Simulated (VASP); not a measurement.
# YSe (Fm-3m) in VASP: single point with r2SCAN

Aim: the single point of YSe with r2SCAN.

Program: VASP 6.6.1. These are calculated values, not measurements. Logs are shortened: lines on timing, memory, paths and dates and some standing lists are left out, and cuts for length are marked.

### Step 1. The cell of the first run

Symmetry: Fm-3m, No. 225, cubic system. The conventional cell has a = 5.826 Å, b = 5.826 Å, c = 5.826 Å, α = 90.00°, β = 90.00°, γ = 90.00°. Y (site symmetry m-3m) has 6 Se at 2.91 Å within 3.8 Å. Within 3.8 Å of Se (site symmetry m-3m) lie 6 Y at 2.91 Å.

### Step 2. Single point, r2SCAN

File POSCAR:

```
YSe
1.0
    0.0000000000      2.9131180000      2.9131180000
    2.9131180000      0.0000000000      2.9131180000
    2.9131180000      2.9131180000      0.0000000000
Y Se
1 1
Direct
    0.0000000000      0.0000000000      0.0000000000
    0.5000000000      0.5000000000      0.5000000000
```

File INCAR.step1:

```
SYSTEM = YSe
  PREC = Accurate
  ENCUT = 550
  ISMEAR = -1
  SIGMA = 0.1
  LREAL = .False.
  LASPH = .True.
  NELM = 120
  NBANDS = 16
  GGA = PE
  ALGO = Normal
  EDIFF = 1E-5
  LWAVE = .True.
  LCHARG = .False.
  GGA_COMPAT = .False.
```

File INCAR.step2:

```
SYSTEM = YSe
  PREC = Accurate
  ENCUT = 550
  EDIFF = 1E-6
  ISMEAR = -1
  SIGMA = 0.1
  LREAL = .False.
  LASPH = .True.
  NELM = 120
  ALGO = Normal
  ISIF = 2
  LWAVE = .False.
  LCHARG = .False.
  METAGGA = R2SCAN
  LMIXTAU = .True.
  NBANDS = 16
  ISTART = 1
  GGA_COMPAT = .False.
```

File KPOINTS:

```
regular mesh
0
Gamma
  10 10 10
  0 0 0
```

Potentials or basis: VASP PAW PBE potentials, release 64 (Y_sv, Se).

The run is started by

```
$ cat potpaw_PBE.64/Y_sv/POTCAR potpaw_PBE.64/Se/POTCAR > POTCAR
$ cp INCAR.step1 INCAR
$ mpirun -np 1 vasp_std > vasp.out
$ cp INCAR.step2 INCAR
$ mpirun -np 1 vasp_std > vasp.out
```

OUTCAR:

```text
SYSTEM = YSe
   PREC = Accurate
   ENCUT = 550
   EDIFF = 1E-6
   ISMEAR = -1
   LREAL = .False.
   LASPH = .True.
   NELM = 120
   ISIF = 2
   METAGGA = R2SCAN
   ISTART = 1

 ion  position               nearest neighbor table
   1  0.000  0.000  0.000-   2 2.91   2 2.91   2 2.91   2 2.91   2 2.91   2 2.91
   2  0.500  0.500  0.500-   1 2.91   1 2.91   1 2.91   1 2.91   1 2.91   1 2.91

  LATTYP: Found a face centered cubic cell.
 ALAT       =     5.8262360000

  Lattice vectors:

 A1 = (   0.0000000000,   2.9131180000,   2.9131180000)
 A2 = (   2.9131180000,   0.0000000000,   2.9131180000)
 A3 = (   2.9131180000,   2.9131180000,   0.0000000000)

Analysis of symmetry for initial positions (statically):
=====================================================================
 Subroutine PRICEL returns:
 Original cell was already a primitive cell.

 Routine SETGRP: Setting up the symmetry group for a
 face centered cubic supercell.

 Subroutine GETGRP returns: Found 48 space group operations
 (whereof 48 operations were pure point group operations)
 out of a pool of 48 trial point group operations.

The static configuration has the point symmetry O_h .

Analysis of symmetry for dynamics (positions and initial velocities):
=====================================================================
 Subroutine PRICEL returns:
 Original cell was already a primitive cell.

 Routine SETGRP: Setting up the symmetry group for a
 face centered cubic supercell.

 Subroutine GETGRP returns: Found 48 space group operations
 (whereof 48 operations were pure point group operations)
 out of a pool of 48 trial point group operations.

The dynamic configuration has the point symmetry O_h .

 Subroutine INISYM returns: Found 48 space group operations
 (whereof 48 operations are pure point group operations),
 and found     1 'primitive' translations

----------------------------------------------------------------------------------------

                                     Primitive cell

  volume of cell :      49.4429

  direct lattice vectors                    reciprocal lattice vectors
     0.000000000  2.913118000  2.913118000    -0.171637400  0.171637400  0.171637400
     2.913118000  0.000000000  2.913118000     0.171637400 -0.171637400  0.171637400
     2.913118000  2.913118000  0.000000000     0.171637400  0.171637400 -0.171637400

  length of vectors
     4.119770984  4.119770984  4.119770984     0.297284698  0.297284698  0.297284698

  position of ions in fractional coordinates (direct lattice)
     0.000000000  0.000000000  0.000000000
     0.500000000  0.500000000  0.500000000

  ion indices of the primitive-cell ions
   primitive index   ion index
                 1           1
                 2           2

----------------------------------------------------------------------------------------

 KPOINTS: regular mesh

Automatic generation of k-mesh.
 Grid dimensions read from file:
 generate k-points for:   10   10   10

 Generating k-lattice:

  Cartesian coordinates                     Fractional coordinates (reciprocal lattice)
    -0.017163740  0.017163740  0.017163740     0.100000000  0.000000000  0.000000000
     0.017163740 -0.017163740  0.017163740     0.000000000  0.100000000  0.000000000
     0.017163740  0.017163740 -0.017163740     0.000000000  0.000000000  0.100000000

  Length of vectors
     0.029728470  0.029728470  0.029728470

  Shift w.r.t. Gamma in fractional coordinates (k-lattice)
     0.000000000  0.000000000  0.000000000

 Subroutine IBZKPT returns following result:
 ===========================================

 Found     47 irreducible k-points:

 Following reciprocal coordinates:
            Coordinates               Weight
  0.000000  0.000000  0.000000      1.000000
  0.100000  0.000000  0.000000      8.000000
  0.200000  0.000000  0.000000      8.000000
  0.300000  0.000000  0.000000      8.000000
  0.400000  0.000000  0.000000      8.000000
  0.500000  0.000000  0.000000      4.000000
[... 16 lines left out ...]
  0.300000  0.300000  0.000000      6.000000
  0.400000  0.300000  0.000000     24.000000
 [... further k-points ...]
   k-points           NKPTS =     47   k-points in BZ     NKDIM =     47   number of bands    NBANDS=     16
   number of dos      NEDOS =    301   number of ions     NIONS =      2
   total plane-waves  NPLWV =  32768
   dimension x,y,z NGX =    32 NGY =   32 NGZ =   32
   dimension x,y,z NGXF=    64 NGYF=   64 NGZF=   64
   ions per type =               1   1
   NGX,Y,Z   is equivalent  to a cutoff of  12.91, 12.91, 12.91 a.u.
   NGXF,Y,Z  is equivalent  to a cutoff of  25.83, 25.83, 25.83 a.u.
 SYSTEM =  YSe
   PREC   = accura    normal or accurate (medium, high low for compatibility)
   ISTART =      1    job   : 0-new  1-cont  2-samecut
   ICHARG =      0    charge: 1-file 2-atom 10-const
   ISPIN  =      1    spin polarized calculation?
   LNONCOLLINEAR =      F non collinear calculations
   LSORBIT =      F    spin-orbit coupling
   LASPH  =      T    aspherical Exc in radial PAW
   ENCUT  =  550.0 eV  40.42 Ry    6.36 a.u.   7.88  7.88  7.88*2*pi/ulx,y,z
   NELM   =    120;   NELMIN=  2; NELMDL=  0     # of ELM steps
   EDIFF  = 0.1E-05   stopping-criterion for ELM
   LREAL  =      F    real-space projection
   EDIFFG = 0.1E-04   stopping-criterion for IOM
   NSW    =      0    number of steps for IOM
   IBRION =     -1    ionic relax: 0-MD 1-quasi-New 2-CG
   NFREE  =      0    steps in history (QN), initial steepest desc. (CG)
   ISIF   =      2    stress and relaxation
   ISYM   =      2    0-nonsym 1-usesym 2-fastsym
   POTIM  = 0.5000    time-step for ionic-motion
   TEBEG  =    0.0;   TEEND  =   0.0 temperature during run
   PSTRESS=    0.0 pullay stress
   NELECT =      17.0000    total number of electrons
   NUPDOWN=      -1.0000    fix difference up-down
   EMIN   =  10.00;   EMAX   =-10.00  energy-range for DOS
   EFERMI =   0.00;   METHOD = LEGACY
   ISMEAR =    -1;   SIGMA  =   0.10  broadening in eV -4-tet -1-fermi 0-gaus
   EFERMI_NEDOS =   21; number of points for ismear=-14 and -15
   IALGO  =     38    algorithm
   IMIX   =      4    mixing-type and parameters
     AMIX     =   0.40;   BMIX     =  1.00
     AMIX_MAG =   1.60;   BMIX_MAG =  1.00
  volume/ion in A,a.u.               =      24.72       166.83
  Fermi-wavevector in a.u.,A,eV,Ry     =   1.146893  2.167314 17.896621  1.315365
  Thomas-Fermi vector in A             =   2.283576
   LORBIT       =      0    0 simple, 1 ext, 2 COOP (PROOUT), +10 PAW based schemes
   METAGGA = R2SCAN    functional components
   LHFCALC =     F    Hartree Fock is set to
   AEXX    =    0.0000 exact exchange contribution
   IVDW    =     0    specifies the selected vdW correction
   LEPSILON=     F    determine dielectric tensor
   LRPA    =     F    only Hartree local field effects (RPA)
 non-spin polarized calculation
  energy-cutoff  :      550.00
  volume of cell :       49.44
 maximum number of plane-waves:      1460
   NGX = 15   NGY = 15   NGZ = 15

 number of electron      17.0000002 magnetization

 Free energy of the ion-electron system (eV)
  ---------------------------------------------------
  ext. energy  EPLUGINS =         0.00000000
  ---------------------------------------------------
  free energy    TOTEN  =       -38.62885482 eV

  energy without entropy =      -38.59297612  energy(sigma->0) =      -38.61091547

 E-fermi :   5.9655     XC(G=0): -10.4718

 val. band max:        5.9374373876   @ k =  -0.3000   0.5000   0.2000
 cond. band min:       5.9749289659   @ k =  -0.1000   0.1000   0.0000
 fundamental gap:      0.0374915784
 Fermi energy:         5.9654540371

 k-point     1 :       0.0000    0.0000    0.0000
  band No.  band energies     occupation
      1     -39.6430      2.00000
      2     -18.9420      2.00000
      3     -18.9420      2.00000
      4     -18.9420      2.00000
      5      -9.9585      2.00000
      6       2.3959      2.00000
[... 8 lines left out ...]
     15      12.4138      0.00000
     16      17.5597      0.00000

 k-point     2 :       0.1000    0.0000    0.0000
  band No.  band energies     occupation
      1     -39.6417      2.00000
      2     -18.9654      2.00000
      3     -18.9433      2.00000
      4     -18.9433      2.00000
      5      -9.8757      2.00000
      6       1.8275      2.00000
[... 8 lines left out ...]
     15      12.7817      0.00000
     16      16.5098      0.00000

 k-point     3 :       0.2000    0.0000    0.0000
  band No.  band energies     occupation
      1     -39.6385      2.00000
      2     -19.0256      2.00000
      3     -18.9469      2.00000
      4     -18.9469      2.00000
      5      -9.6524      2.00000
      6       0.7466      2.00000
[... 8 lines left out ...]
     15      13.3396      0.00000
     16      15.4851      0.00000

 k-point     4 :       0.3000    0.0000    0.0000
  band No.  band energies     occupation
      1     -39.6345      2.00000
      2     -19.0981      2.00000
      3     -18.9513      2.00000
      4     -18.9513      2.00000
      5      -9.3601      2.00000
      6      -0.2640      2.00000
[... 8 lines left out ...]
     15      13.0854      0.00000
     16      13.9222      0.00000

 k-point     5 :       0.4000    0.0000    0.0000
  band No.  band energies     occupation
      1     -39.6312      2.00000
      2     -19.1553      2.00000
      3     -18.9549      2.00000
      4     -18.9549      2.00000
      5      -9.1066      2.00000
      6      -0.9649      2.00000
[... 8 lines left out ...]
     15      12.4833      0.00000
     16      12.4834      0.00000

 k-point     6 :       0.5000    0.0000    0.0000
  band No.  band energies     occupation
      1     -39.6300      2.00000
      2     -19.1768      2.00000
      3     -18.9563      2.00000
      4     -18.9563      2.00000
      5      -9.0047      2.00000
      6      -1.2170      2.00000
[... 8 lines left out ...]
     15      11.4972      0.00000
     16      11.4972      0.00000

 k-point     7 :       0.1000    0.1000    0.0000
  band No.  band energies     occupation
      1     -39.6413      2.00000
      2     -18.9637      2.00000
      3     -18.9483      2.00000
      4     -18.9483      2.00000
      5      -9.8529      2.00000
      6       1.5148      2.00000
[... 8 lines left out ...]
     15      12.9098      0.00000
     16      16.4089      0.00000

 k-point     8 :       0.2000    0.1000    0.0000
  band No.  band energies     occupation
      1     -39.6388      2.00000
      2     -19.0075      2.00000
      3     -18.9547      2.00000
      4     -18.9503      2.00000
      5      -9.6897      2.00000
      6       0.7616      2.00000
[... 8 lines left out ...]
     15      13.4994      0.00000
     16      15.0597      0.00000

 k-point     9 :       0.3000    0.1000    0.0000
  band No.  band energies     occupation
      1     -39.6350      2.00000
      2     -19.0730      2.00000
      3     -18.9603      2.00000
      4     -18.9542      2.00000
      5      -9.4388      2.00000
      6      -0.0417      2.00000
[... 8 lines left out ...]
     15      13.1455      0.00000
     16      14.1359      0.00000
[... 172 lines left out ...]
 k-point    19 :       0.5000    0.2000    0.0000
  band No.  band energies     occupation
      1     -39.6285      2.00000
      2     -19.1327      2.00000
      3     -18.9956      2.00000
      4     -18.9744      2.00000
      5      -9.1387      2.00000
      6      -0.6448      2.00000
[... 8 lines left out ...]
     15      11.7719      0.00000
     16      13.4025      0.00000

 k-point    20 :      -0.4000    0.2000    0.0000
  band No.  band energies     occupation
      1     -39.6283      2.00000
      2     -19.1363      2.00000
      3     -19.0066      2.00000
      4     -18.9666      2.00000
      5      -9.0939      2.00000
      6      -0.7431      2.00000
[... 8 lines left out ...]
     15      12.5850      0.00000
     16      13.4136      0.00000

 k-point    21 :      -0.3000    0.2000    0.0000
  band No.  band energies     occupation
      1     -39.6300      2.00000
      2     -19.1158      2.00000
      3     -19.0070      2.00000
      4     -18.9565      2.00000
      5      -9.1691      2.00000
      6      -0.6234      2.00000
[... 8 lines left out ...]
     15      12.9267      0.00000
     16      13.2822      0.00000

 k-point    22 :      -0.2000    0.2000    0.0000
  band No.  band energies     occupation
      1     -39.6331      2.00000
      2     -19.0837      2.00000
      3     -18.9915      2.00000
      4     -18.9480      2.00000
      5      -9.3330      2.00000
      6      -0.2731      2.00000
[... 8 lines left out ...]
     15      13.3495      0.00000
     16      13.3569      0.00000

 k-point    23 :       0.3000    0.3000    0.0000
  band No.  band energies     occupation
      1     -39.6317      2.00000
      2     -19.0650      2.00000
      3     -18.9853      2.00000
      4     -18.9853      2.00000
      5      -9.4320      2.00000
      6      -0.2030      2.00000
[... 8 lines left out ...]
     15      12.9158      0.00000
     16      14.3982      0.00000

 k-point    24 :       0.4000    0.3000    0.0000
  band No.  band energies     occupation
      1     -39.6291      2.00000
      2     -19.0888      2.00000
      3     -18.9977      2.00000
      4     -18.9919      2.00000
      5      -9.3536      2.00000
      6      -0.2462      2.00000
[... 8 lines left out ...]
     15      12.9170      0.00000
     16      14.4009      0.00000

 [... further k-points ...]

------------------------ aborting loop because EDIFF is reached ----------------------------------------

  FORCE on cell =-STRESS in cart. coord.  units (eV):
  Direction    XX          YY          ZZ          XY          YZ          ZX
  --------------------------------------------------------------------------------------
  -------------------------------------------------------------------------------------
  Total       -0.8121727     -0.8121727     -0.8121727      0.0000000     -0.0000000      0.0000000
  in kB      -26.3181119    -26.3181119    -26.3181119      0.0000000     -0.0000000      0.0000000
  external PRESSURE =     -26.3181119 kB  Pullay stress =       0.0000000 kB

 VOLUME and BASIS-vectors are now :
 -----------------------------------------------------------------------------
  energy-cutoff  :      550.00
  volume of cell :       49.44
      direct lattice vectors                 reciprocal lattice vectors
     0.000000000  2.913118000  2.913118000    -0.171637400  0.171637400  0.171637400
     2.913118000  0.000000000  2.913118000     0.171637400 -0.171637400  0.171637400
     2.913118000  2.913118000  0.000000000     0.171637400  0.171637400 -0.171637400

 POSITION                                       TOTAL-FORCE (eV/Angst)
 -----------------------------------------------------------------------------------
      0.00000      0.00000      0.00000         0.000000      0.000000     -0.000000
      2.91312      2.91312      2.91312        -0.000000     -0.000000      0.000000
 -----------------------------------------------------------------------------------
    total drift:                                0.000000     -0.000000     -0.000000

  FREE ENERGIE OF THE ION-ELECTRON SYSTEM (eV)
  ---------------------------------------------------
  free  energy   TOTEN  =       -38.6288548188 eV

  energy  without entropy=      -38.5929761241  energy(sigma->0) =      -38.61091547
```

Run time: 2.5 min. Hardware: 1 thread of Intel Xeon 8481C, shared host; peak memory 0.23 GiB.

Results:

```
Free energy            : -38.6289 eV
Pressure               : -2.6 GPa
Band gap on the k mesh : zero (an odd number of electrons rules out a gap without spin polarisation)
```

Levels at points of the mesh, in eV from the Fermi level:
```csv
k point,band 6,band 7,band 8,band 9,band 10,band 11,band 12,band 13
"(0.00, 0.00, 0.00)",-3.57,-3.57,-3.57,-0.22,-0.22,-0.22,0.54,0.54
"(0.50, 0.00, 0.00)",-7.18,-5.27,-5.27,1.70,2.20,2.20,2.26,5.52
"(0.50, 0.50, 0.00)",-5.97,-4.43,-4.43,-2.09,1.59,2.47,3.01,3.01
```

Caveat: the PAW data sets were made with another functional, which shifts forces and pressure a little; an odd number of electrons without spin polarisation forces a metal; a magnetic or distorted state may lie lower.

The gap in the log of VASP goes by the Fermi energy; the results here count the filled bands.